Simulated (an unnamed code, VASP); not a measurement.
# Al15BP16: VASP beside the unnamed code

One calculation is typed for both programs; each brings its own data sets. How far apart do they land? The cell is taken from a series of runs on this material, whose earlier steps may have relaxed, scaled, displaced or heated it; both programs get it as it stands.

Method: plane waves, with VASP 6.6.1 beside it; LDA, in the unnamed code.

**1. Starting point**

The cell holds 32 atoms: 1 B, 15 Al and 16 P. Its edges and angles: a = 9.441 Å, b = 9.441 Å, c = 9.441 Å, α = 109.5°, β = 109.5°, γ = 109.5°. It derives from AlP. Nearest the centre at fractional (0.000, 0.000, 0.000): B1 at 0.00 Å, P20 at 2.06 Å, P17 at 2.06 Å, P22 at 2.06 Å, P29 at 2.06 Å, Al2 at 3.77 Å, Al8 at 3.77 Å, Al12 at 3.77 Å.

**2. VASP: G0W0 gap, LDA**

Quasiparticle shifts depend on high empty states and on the cores, so they are the hardest test of two PAW sets.

Lines of VASP's logs that name or quote its potential files are left out.

The run reads the wave functions of an earlier VASP run, which isn't shown here.

File INCAR:

```
SYSTEM = Al15BP16
PREC = Accurate
ENCUT = 340
ISMEAR = 0
SIGMA = 0.01
LREAL = Auto
GGA = CA
NBANDS = 747
ALGO = EVGW0
NELMGW = 1
ENCUTGW = 85
NOMEGA = 64
PRECFOCK = Fast
NBANDSGW = 72
LWAVE = .FALSE.
LCHARG = .FALSE.
```

File POSCAR:

```
Al15BP16
1.0
   -5.4510000000      5.4510000000     -5.4510000000
    5.4510000000      5.4510000000      5.4510000000
    5.4510000000     -5.4510000000     -5.4510000000
B Al P
1 15 16
Direct
    0.0000000000      0.0000000000      0.0000000000
    0.2462150880      0.4894022418      0.2462150880
    0.5000000000      0.0000000000      0.5000000000
    0.7568128462      0.5105977582      0.7568128462
    0.7537849120      0.2431871538      0.0000000000
    0.0000000000      0.7537849120      0.2431871538
    0.2462150880      0.2462150880      0.4894022418
    0.5105977582      0.7568128462      0.7568128462
    0.5000000000      0.5000000000      0.0000000000
    0.7537849120      0.0000000000      0.2431871538
    0.0000000000      0.5000000000      0.5000000000
    0.2431871538      0.0000000000      0.7537849120
    0.2431871538      0.7537849120      0.0000000000
    0.4894022418      0.2462150880      0.2462150880
    0.7568128462      0.7568128462      0.5105977582
    0.0000000000      0.2431871538      0.7537849120
    0.0000000000      0.2182941186      0.0000000000
    0.2485762289      0.7445449251      0.2485762289
    0.5040313038      0.2554550749      0.5040313038
    0.7817058814      0.7817058814      0.7817058814
    0.7514237711      0.4959686962      0.0000000000
    0.0000000000      0.0000000000      0.2182941186
    0.2554550749      0.5040313038      0.5040313038
    0.4959686962      0.0000000000      0.7514237711
    0.4959686962      0.7514237711      0.0000000000
    0.7445449251      0.2485762289      0.2485762289
    0.0000000000      0.7514237711      0.4959686962
    0.2485762289      0.2485762289      0.7445449251
    0.2182941186      0.0000000000      0.0000000000
    0.5040313038      0.5040313038      0.2554550749
    0.7514237711      0.0000000000      0.4959686962
    0.0000000000      0.4959686962      0.7514237711
```

File KPOINTS:

```
Automatic mesh
0
Gamma
2 2 2
0 0 0
```

Potentials, in the order of the species: B_GW, Al_GW and P_GW (LDA family, release 64).

The run is started by

```console
export OMP_NUM_THREADS=3
mpirun -np 1 vasp_std
```

Numbers of over 12 decimals in the logs are rounded to 6 here.

The program printed:

```text
[banner, memory and clock lines left out]
running    1 mpi-ranks, on    1 nodes
[...]
Offloading initialized ...    1 GPUs detected
[...]
|                                                                             |
|           W    W    AA    RRRRR   N    N  II  N    N   GGGG   !!!           |
|           W    W   A  A   R    R  NN   N  II  NN   N  G    G  !!!           |
|           W    W  A    A  R    R  N N  N  II  N N  N  G       !!!           |
|           W WW W  AAAAAA  RRRRR   N  N N  II  N  N N  G  GGG   !            |
|           WW  WW  A    A  R   R   N   NN  II  N   NN  G    G                |
|           W    W  A    A  R    R  N    N  II  N    N   GGGG   !!!           |
|                                                                             |
|     The default for ENCUTGWSOFT is different in this version of VASP.       |
|     please manually set ENCUTGWSOFT =85 in the INCAR file.                  |
|                                                                             |

[...]
73.272    0.000   90.145    0.000  117.434    0.000  168.943    0.000
 responsefunction array rank=    1168
 LDA part: xc-table for (Slater(with rela. corr.)+CA(PZ))
 , standard interpolation

 allocating  64 responsefunctions rank=  1168
 shmem allocating  64 responsefunctions rank=  1168
 response function shared by NCSHMEM nodes    1
 Doing            64  frequencies on each core in blocks of            64
NQ=   1    0.0000    0.0000    0.0000,
|.........|.........|.........|.........|.........|.........|.........|.........
 performed       1022000 updates of chi_q(r,r)
 total number of BLAS operations      10945.82 Gflops
NQ=   2    0.5000    0.0000    0.0000,
|.........|.........|.........|.........|.........|.........|.........|.........
 performed       2366000 updates of chi_q(r,r)
 total number of BLAS operations      25124.36 Gflops
NQ=   3    0.5000    0.5000    0.5000,
|.........|.........|.........|.........|.........|.........|.........|.........
 performed       3388000 updates of chi_q(r,r)
 total number of BLAS operations      36279.30 Gflops
 resolving degeneracies of screened two electron integrals

 calculate QP shifts <psi_nk| G(iteration)W_0 |psi_nk>: iteration 1
 entering main loop
[key lines of the parts left out:]
E-fermi :   4.4631
```

OUTCAR, selected parts (step 2):

```text
 QP shifts <psi_nk| G(iteration)W_0 |psi_nk>: iteration 1
 for sc-GW calculations column KS-energies equals QP-energies in previous step
 and V_xc(KS)=  KS-energies - (<T + V_ion + V_H > + <T+V_H+V_ion>^1  + <V_x>^1)
 k-point   1 :       0.0000    0.0000    0.0000
  band No.  KS-energies  QP-energies   sigma(KS)   V_xc(KS)     V^pw_x(r,r')   Z            occupation Imag(sigma)
    ...
     61       3.0319       2.8069     -11.9694     -11.6696     -13.7432       0.7502       2.0000       0.0455
     62       3.7658       3.6049     -12.2881     -12.0755     -13.8508       0.7570       2.0000       0.0401
     63       3.7658       3.6049     -12.2881     -12.0755     -13.8508       0.7570       2.0000       0.0401
     64       3.7658       3.6049     -12.2881     -12.0755     -13.8508       0.7570       2.0000       0.0401
     65       5.1605       5.6286      -8.0820      -8.6810      -4.6458       0.7814       0.0000      -0.0521
     66       5.1605       5.6286      -8.0820      -8.6810      -4.6458       0.7814       0.0000      -0.0521
     67       5.1605       5.6286      -8.0820      -8.6810      -4.6458       0.7814       0.0000      -0.0521
     68       5.8246       6.4027      -8.6997      -9.4470      -5.1525       0.7736       0.0000      -0.0542
    ...

[... 3 further parts left out ...]
[key lines of the parts left out:]
E-fermi :   4.4631
```

**3. The unnamed code: G0W0 gap, LDA**

The unnamed code runs on its PAW soft_1 files.

The same cell, functional (in two slightly different forms) and mesh now go to the unnamed code, which takes its cutoff from its data sets.

File input.yaml:

```yaml
crystal:
  lattice:
    - [-5.451, 5.451, -5.451]
    - [5.451, 5.451, 5.451]
    - [5.451, -5.451, -5.451]
  atoms:
    - { symbol: B, position: [0.0, 0.0, 0.0] }
    - { symbol: Al, position: [0.246215088, 0.4894022418, 0.246215088] }
    - { symbol: Al, position: [0.5, 0.0, 0.5] }
    - { symbol: Al, position: [0.7568128462, 0.5105977582, 0.7568128462] }
    - { symbol: Al, position: [0.753784912, 0.2431871538, 0.0] }
    - { symbol: Al, position: [0.0, 0.753784912, 0.2431871538] }
    - { symbol: Al, position: [0.246215088, 0.246215088, 0.4894022418] }
    - { symbol: Al, position: [0.5105977582, 0.7568128462, 0.7568128462] }
    - { symbol: Al, position: [0.5, 0.5, 0.0] }
    - { symbol: Al, position: [0.753784912, 0.0, 0.2431871538] }
    - { symbol: Al, position: [0.0, 0.5, 0.5] }
    - { symbol: Al, position: [0.2431871538, 0.0, 0.753784912] }
    - { symbol: Al, position: [0.2431871538, 0.753784912, 0.0] }
    - { symbol: Al, position: [0.4894022418, 0.246215088, 0.246215088] }
    - { symbol: Al, position: [0.7568128462, 0.7568128462, 0.5105977582] }
    - { symbol: Al, position: [0.0, 0.2431871538, 0.753784912] }
    - { symbol: P, position: [0.0, 0.2182941186, 0.0] }
    - { symbol: P, position: [0.2485762289, 0.7445449251, 0.2485762289] }
    - { symbol: P, position: [0.5040313038, 0.2554550749, 0.5040313038] }
    - { symbol: P, position: [0.7817058814, 0.7817058814, 0.7817058814] }
    - { symbol: P, position: [0.7514237711, 0.4959686962, 0.0] }
    - { symbol: P, position: [0.0, 0.0, 0.2182941186] }
    - { symbol: P, position: [0.2554550749, 0.5040313038, 0.5040313038] }
    - { symbol: P, position: [0.4959686962, 0.0, 0.7514237711] }
    - { symbol: P, position: [0.4959686962, 0.7514237711, 0.0] }
    - { symbol: P, position: [0.7445449251, 0.2485762289, 0.2485762289] }
    - { symbol: P, position: [0.0, 0.7514237711, 0.4959686962] }
    - { symbol: P, position: [0.2485762289, 0.2485762289, 0.7445449251] }
    - { symbol: P, position: [0.2182941186, 0.0, 0.0] }
    - { symbol: P, position: [0.5040313038, 0.5040313038, 0.2554550749] }
    - { symbol: P, position: [0.7514237711, 0.0, 0.4959686962] }
    - { symbol: P, position: [0.0, 0.4959686962, 0.7514237711] }
kpoints:
  mp_grid: { grid: [2, 2, 2] }
hamiltonian:
  xc: lda
  pseudopotentials: { kind: paw, paw: { folder: soft_1 }, xc_functional: pbe }
scf:
  occupations: { method: fixed }
gw:
  n_empty_bands: 683
  ecut_chi: 85.0
  qp_bands: [v5, c5]
  screening: { model: contour_deformation }
```

The run is started by

```console
dft run input.yaml --threads 8 --pin off --max-ram 17510MiB --backend cpu --events-out ev --progress --plain --runs-dir out
```

The program printed:

```text
Engine: dft, aarch64-unknown-linux-gnu
Pseudopotentials: kind: paw
Pseudopotential: B, paw, valence charge 3, recommended cutoff 420 eV (normal), soft_1/B.paw
Pseudopotential: Al, paw, valence charge 3, recommended cutoff 420 eV (normal), soft_1/Al.paw
Pseudopotential: P, paw, valence charge 5, recommended cutoff 420 eV (normal), soft_1/P.paw
Functional definition: SPW92
  exchange = slater_x
  correlation = pw_c
Crystal: 32 atoms, lattice volume = 647.871 Å³
Basis set: ecut = 420 eV, 12623 PW (Γ)
Bands: 96, of which v1, the nominal top of the filled ones, is band 64 counted from 1 (63 counted from 0)
Symmetry: 24 space group operations
Space group: I-43m (ITA 217), of the structure as read, at distance tolerance 8.7e-5 Å
k-points: 3 of 8
Non-local potential: B, projectors of the file, l = 0: 2, l = 1: 2, l = 2: 1
Non-local potential: Al, projectors of the file, l = 0: 2, l = 1: 2, l = 2: 1
Non-local potential: P, projectors of the file, l = 0: 2, l = 1: 2, l = 2: 1
PAW form: soft (Blöchl's): semilocal exchange-correlation on the pseudo side does not see the compensation charge
PAW frozen core: B, regenerated for the run's functional, and the local potential with it (the file was generated under x = pbe(κ = 0.804, μ = 0.219515), c = pbe(β = 0.066725))
PAW frozen core: Al, regenerated for the run's functional, and the local potential with it (the file was generated under x = pbe(κ = 0.804, μ = 0.219515), c = pbe(β = 0.066725))
PAW frozen core: P, regenerated for the run's functional, and the local potential with it (the file was generated under x = pbe(κ = 0.804, μ = 0.219515), c = pbe(β = 0.066725))
PAW one-centre angular grid: B, 110 points (default); XC on 64 Gauss nodes
PAW one-centre angular grid: Al, 110 points (default); XC on 64 Gauss nodes
PAW one-centre angular grid: P, 110 points (default); XC on 64 Gauss nodes
Initial density: superposition of atomic densities (chi_scale 0.1, normalization cell, long waves kept (reshape's long-wave potential 0.06 eV rms))
Initial wavefunctions: pseudopotential atomic-orbital guess
Functional: x = slater, c = lda
SCF iter   1: F=—  HF=-19481.427690 eV  |F-HF|=—  |Δ(HF+E_count)|=         —  Δρ=4.41e-2  dr2=1.64e1  ethr=3.10e-3  ⟨swp⟩=6.3  Hψ=1189  notcnv=0  defer=83
preconditioner: auto → Resta (q_TF=auto, 2.082 Å⁻¹)  ε∞=4.6  [insulator: Δε(μ)=2.047 eV  Ē_g=8.745 eV  n_scr=86 (ndim 8)  ℏωp=16.5 eV  f_vac=0.000  ε∞_Penn≈4.6]
SCF iter   2: F=—  HF=-19476.903489 eV  |F-HF|=—  |Δ(HF+E_count)|=    4.52e0  Δρ=2.30e-2  dr2=3.81e0  ethr=3.10e-3  ⟨swp⟩=2.0  Hψ=492  notcnv=0  defer=87
SCF iter   3: F=—  HF=-19475.704523 eV  |F-HF|=—  |Δ(HF+E_count)|=    1.20e0  Δρ=3.40e-3  dr2=8.74e-2  ethr=2.98e-3  ⟨swp⟩=3.3  Hψ=413  notcnv=0  defer=87
SCF iter   4: F=—  HF=-19475.695556 eV  |F-HF|=—  |Δ(HF+E_count)|=   8.97e-3  Δρ=7.07e-4  dr2=4.11e-3  ethr=6.83e-5  ⟨swp⟩=2.3  Hψ=323  notcnv=0  defer=87
SCF iter   5: F=—  HF=-19475.697359 eV  |F-HF|=—  |Δ(HF+E_count)|=   1.80e-3  Δρ=3.00e-4  dr2=7.92e-4  ethr=3.21e-6  ⟨swp⟩=3.0  Hψ=417  notcnv=0  defer=87
SCF iter   6: F=—  HF=-19475.697270 eV  |F-HF|=—  |Δ(HF+E_count)|=   8.90e-5  Δρ=6.02e-5  dr2=3.50e-5  ethr=6.18e-7  ⟨swp⟩=2.0  Hψ=400  notcnv=0  defer=87
SCF iter   7: F=—  HF=-19475.697268 eV  |F-HF|=—  |Δ(HF+E_count)|=   2.14e-6  Δρ=1.31e-5  dr2=2.50e-6  ethr=2.73e-8  ⟨swp⟩=2.0  Hψ=443  notcnv=0  defer=87
SCF iter   8: F=—  HF=-19475.697268 eV  |F-HF|=—  |Δ(HF+E_count)|=   3.45e-7  Δρ=5.22e-6  dr2=2.07e-7  ethr=1.95e-9  ⟨swp⟩=2.0  Hψ=343  notcnv=0  defer=87
SCF iter   9: F=-19475.697268 eV  HF=-19475.697268 eV  |F-HF|=5.24e-9  |Δ(HF+E_count)|=   8.40e-9  Δρ=1.15e-6  dr2=1.33e-8  ethr=7.81e-11  ⟨swp⟩=24.3  Hψ=2331  notcnv=0
SCF 1 converged in 9 iterations: F = -19475.697268 eV  dr2 = 1.33e-8
  greatest PAW one-centre occupation: 0.770 electrons in one spin orbital (limit 2), on the P atom at site 25 (counted from 0), in its partial waves of l = 0
NSCF: frozen V_eff on 3 k-points
G₀W₀ screening: q 1/3
[... further progress lines ...]
NSCF: frozen V_eff on 1 k-points
SCF converged after 9 iterations
Free energy (F): -19475.697268 eV
Harris-Foulkes:  -19475.697268 eV  (|F-HF|=5.24e-9)
Internal energy: -19475.697268 eV  (E = F + TS)
E sigma→0 (E₀):  -19475.697268 eV
Fermi energy:    4.856296 eV
--- Per-component energies (eV) ---
  E_band       = 40.267867
  E_kinetic    = 1485.064897
  E_local      = -1344.318073  (includes V_loc(G=0)·N_el)
  E_nonlocal   = 706.446079
  E_hartree    = 421.958825
  E_xc         = -1746.234908
  E_vxc        = -1458.000717  (∫ρ·V_xc dr)
  E_paw        = -15218.992445  (= ΣΔE_a)
  E_vpaw       = -192.844129  (= ΣTr[D̂ρ^β])
  E_aug_tail   = -0.000047  (compensation charges beyond the density's cutoff)
  E_ewald      = -3782.380804
  E_core_change = 2.759209  (= ΣΔE_core)
  E_smearing   = -0.000000  (= −TS)
  E_closure    = 0.000000  (closes the sum)
  Σ components = -19475.697268   (vs F -19475.697268, Δ=0.00e0)
--- Band table (eV) ---
  k-point 0: bands = [... 60 lower, 4.1257, 4.8563, 4.8563, 4.8563, 6.2526, 6.2526, 6.2526, 6.9147, ... 28 higher]
  k-point 1: bands = [... 60 lower, 3.8722, 3.8940, 4.6429, 4.7385, 6.9151, 7.2021, 7.5153, 7.6158, ... 28 higher]
  k-point 2: bands = [... 60 lower, 4.1320, 4.1320, 4.1433, 4.1433, 6.7517, 7.3069, 7.3069, 7.3069, ... 28 higher]
--- G₀W₀: contour deformation, 6 samples at zero and on the imaginary axis and 1 off it, 8 q-points, 683 empty bands' worth ---
  eigenvalues of the whole cell's RPA ε∞ on this k-mesh (on a slab, of 1 + 4πα/V) = 8.5730, 8.5730, 8.5730; static W/v taken at q = 0 is 0.116646
  bands read: the sum over 747 bands ends inside a degenerate multiplet in 1 slot, whose members it reads at an even weight; the widest, k=2: bands 746 to 748 (counted from 1) at 2/3 each
    ik  band        ε_KS         Σx   Σc(E_QP)       V_xc       Z   E_QP_lin       E_QP  E_QP is
     0    60      4.1257   -15.6251     1.8407   -13.5400  0.7534     3.8806     3.8813  root
     0    61      4.1257   -15.6251     1.8407   -13.5400  0.7534     3.8806     3.8813  root
     0    62      4.8563   -15.7780     1.6036   -13.9898  0.7592     4.6713     4.6717  root
     0    63      4.8563   -15.7780     1.6036   -13.9898  0.7592     4.6713     4.6717  root
     0    64      4.8563   -15.7780     1.6036   -13.9898  0.7592     4.6713     4.6717  root
     0    65      6.2526    -5.4362    -3.5748    -9.4608  0.7866     6.7046     6.7024  root
     0    66      6.2526    -5.4362    -3.5748    -9.4608  0.7866     6.7046     6.7024  root
     0    67      6.2526    -5.4362    -3.5748    -9.4608  0.7866     6.7046     6.7024  root
     0    68      6.9147    -6.2329    -3.7280   -10.5222  0.7795     7.4796     7.4760  root
     0    69      7.1183    -6.3129    -3.6972   -10.6119  0.7826     7.7241     7.7201  root
     1    60      3.8702   -15.5681     1.9304   -13.3775  0.7513     3.6092     3.6101  root
     1    61      3.8722   -15.2107     1.8082   -13.1699  0.7531     3.6389     3.6396  root
     1    62      3.8940   -15.4538     1.8986   -13.2990  0.7518     3.6369     3.6378  root
     1    63      4.6429   -15.7877     1.6504   -13.9498  0.7581     4.4550     4.4554  root
     1    64      4.7385   -15.8528     1.6635   -13.9911  0.7578     4.5398     4.5402  root
     1    65      6.9151    -5.8939    -3.7391   -10.1619  0.7809     7.4473     7.4441  root
     1    66      7.2021    -5.6497    -3.7534    -9.9218  0.7831     7.7239     7.7208  root
     1    67      7.5153    -6.0635    -3.8307   -10.4367  0.7768     8.0615     8.0578  root
     1    68      7.6158    -6.2120    -3.8442   -10.6039  0.7760     8.1673     8.1635  root
     1    69      7.6657    -5.9792    -3.8226   -10.3113  0.7768     8.1786     8.1752  root
     2    60      4.1320   -15.7946     1.8779   -13.6721  0.7532     3.8867     3.8874  root
     2    61      4.1320   -15.7946     1.8779   -13.6721  0.7532     3.8867     3.8874  root
     2    62      4.1320   -15.7946     1.8779   -13.6721  0.7532     3.8867     3.8874  root
     2    63      4.1433   -15.7732     1.8614   -13.6700  0.7533     3.9008     3.9015  root
     2    64      4.1433   -15.7732     1.8614   -13.6700  0.7533     3.9008     3.9015  root
     2    65      6.7517    -6.9039    -3.6998   -11.1815  0.7772     7.3333     7.3296  root
     2    66      7.3069    -6.8546    -3.8035   -11.2899  0.7768     7.9435     7.9387  root
     2    67      7.3069    -6.8546    -3.8035   -11.2899  0.7768     7.9435     7.9387  root
     2    68      7.3069    -6.8546    -3.8035   -11.2899  0.7768     7.9435     7.9387  root
     2    69      7.5087    -6.7059    -3.8091   -11.1452  0.7791     8.1437     8.1389  root
```

Run time: 2.4 min. Hardware: 8 threads of Arm Neoverse V2, shared host; peak memory 6 GiB.

**4. Comparison**

Known differences besides the potentials themselves: the two LDA forms differ slightly; fixed occupations in the unnamed code, narrow Gaussian smearing in VASP; the cutoff is 420 eV in the unnamed code and 340 eV in VASP (PREC = Accurate, projectors in real space); VASP's log shows a relativistic correction to its local exchange, the unnamed code's none; the unnamed code integrates over frequency by contour deformation, VASP on a grid of NOMEGA points; the unnamed code's G0W0 levels solve the quasiparticle equation, VASP's are linearised. Total energies have different zeros and are not compared.

Both answers:

| quantity | unnamed code | VASP | difference |
| --- | --- | --- | --- |
| G0W0 gap on the mesh (eV) | 2.03 | 2.02 | +0.01 |
| Kohn-Sham gap under it (eV) | 1.40 | 1.39 | 0.00 |

**5. What came out**

| Property | Result |
| --- | --- |
| difference in G0W0 gap on the mesh (G0W0 gap, LDA) | 0.0071 eV |

In words: The difference in G0W0 gap on the mesh is 0.0071 eV (G0W0 gap, LDA). Such differences can come from data sets, numerical settings and the points named under the comparisons, not from the functional's error against experiment.

[Lines on the potential files, build, host, timing and source positions are cut from VASP's logs without a mark.]

[Logs are printed without paths, hosts, clocks, repeated set-up lines and the standing remarks that a program may print on its own settings, such as how far it seeks lower states.]

[Hosts, paths, dates, database ids (printed as entryN), source tags and the programs' standing remarks are cut or masked in the printed files.]

[VASP runs that did not converge can be left out without a line of their own.]
